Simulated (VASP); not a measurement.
An input for the unnamed code (written as the equivalent of a VASP run, and not itself run):

Unnamed-code input:
```yaml
crystal:
  lattice:
    - [3.1421990, 0.0000000, 0.0000000]
    - [-1.5710990, 2.7212240, 0.0000000]
    - [0.0000000, 0.0000000, 10.1100460]
  atoms:
    - { symbol: Cd, position: [-0.0078090, -0.0028550, -0.0040760] }
    - { symbol: Cd, position: [0.0049940, -0.0038950, 0.5012580] }
    - { symbol: Cd, position: [0.3373200, 0.6845250, 0.2501790] }
    - { symbol: Cd, position: [0.6654960, 0.3222250, 0.7526380] }
kpoints:
  mp_grid: { grid: [11, 11, 3] }
hamiltonian:
  xc: pbe
  pseudopotentials: { kind: paw }
scf:
  occupations: { method: fermi_dirac, width: 0.136 }
  max_iter: 100
output: { forces: true, stress: true, eigenvalues: true }
```

### Question
Translate this input to VASP (INCAR, KPOINTS, POSCAR, choice of POTCAR).

### Answer
This is not unique; one that fits is 
**POSCAR**
```
Cd
1
    3.1421990000     0.0000000000     0.0000000000
   -1.5710990000     2.7212240000     0.0000000000
    0.0000000000     0.0000000000    10.1100460000
Cd
4
Direct
 -0.0078090000  -0.0028550000  -0.0040760000
  0.0049940000  -0.0038950000   0.5012580000
  0.3373200000   0.6845250000   0.2501790000
  0.6654960000   0.3222250000   0.7526380000
```

**KPOINTS**
```
Automatic mesh
0
Gamma
11 11 3
0 0 0
```

**INCAR**
```
LCHARG=F
ENCUT=300   ! plane-wave cut-off (eV)
SIGMA=0.136   ! width (eV)
ISMEAR=-1   ! Fermi-Dirac
EDIFF=1E-6
SYSTEM=Cd
LMAXMIX=4
LREAL=F   ! projection in real space or not
LWAVE=F
ALGO=Normal   ! blocked Davidson
GGA=PE   ! PBE
NELM=100   ! most electronic steps
ISIF=2   ! forces and stress, cell fixed
LASPH=T
PREC=Accurate
```

POTCAR, in this order: Cd (PBE.64 set). Program: vasp_std.

What does not carry over: each code has its own PAW files, so the cut-off isn't converted (ENCUT is set for VASP's; basis.ecutwfc is left out, and the unnamed code then takes the one that its files recommend); the unnamed code stops its SCF on the density residual and VASP on the energy change (EDIFF).

The structure was generated: Cd was put into an ordered model structure, which need not be its known phase. The cell was not relaxed at this level, atoms are displaced from their ideal sites.
